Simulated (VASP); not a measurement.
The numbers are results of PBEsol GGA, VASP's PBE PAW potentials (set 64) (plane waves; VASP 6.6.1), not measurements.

Input for VASP

INCAR:
```
SYSTEM = Mg2Si
PREC = Accurate
ENCUT = 480
EDIFF = 1E-7
NELM = 100
ALGO = Normal
LREAL = .FALSE.
LASPH = .TRUE.
ISMEAR = 0
SIGMA = 0.05
GGA = PS
LWAVE = .FALSE.
LCHARG = .FALSE.
ISIF = 2
```

POSCAR:
```
Mg2Si
1
    0.0000000000     3.1607800822     3.1607800822
    3.1607800822     0.0000000000     3.1607800822
    3.1607800822     3.1607800822     0.0000000000
Mg Si
2 1
Direct
  0.2816377595   0.2816377595   0.2183622405
  0.7500000000   0.7500000000   0.7500000000
  0.0000000000   0.0000000000   0.0000000000
```

### KPOINTS
```
Regular mesh
0
Gamma
 6 6 6
0 0 0
```

POTCAR, in this order: Mg Si (PBE.64 set). Program: vasp_std.

**Question.** What does the run give for the energy per atom (σ→0), largest force, band gap (on the k-mesh)?

**Answer.** 
```json
{
  "energy per atom (σ→0)": "-3.188 eV/atom",
  "band gap (on the k-mesh)": "none (metal, semimetal or under 0.01 eV)",
  "largest_force": "0.873 eV/Å"
}
```

File OSZICAR:
```
...
DAV:   7    -0.956700160706E+01    0.75469E-01   -0.38872E-01  1048   0.274E+00    0.895E-01
DAV:   8    -0.956369780174E+01    0.33038E-02   -0.13459E-02   832   0.755E-01    0.196E-01
DAV:   9    -0.956350859462E+01    0.18921E-03   -0.79880E-04  1016   0.155E-01    0.135E-01
DAV:  10    -0.956352147439E+01   -0.12880E-04   -0.18105E-04  1048   0.692E-02    0.678E-02
DAV:  11    -0.956351536227E+01    0.61121E-05   -0.15964E-05   872   0.219E-02    0.777E-03
DAV:  12    -0.956351546495E+01   -0.10267E-06   -0.11724E-06  1072   0.642E-03    0.226E-03
DAV:  13    -0.956351542134E+01    0.43608E-07   -0.25801E-08   568   0.117E-03
   1 F= -.95635154E+01 E0= -.95633420E+01  d E =-.346892E-03
```

The compound is Mg2Si in the antifluorite structure. This cell was strained or had an atom moved on purpose.
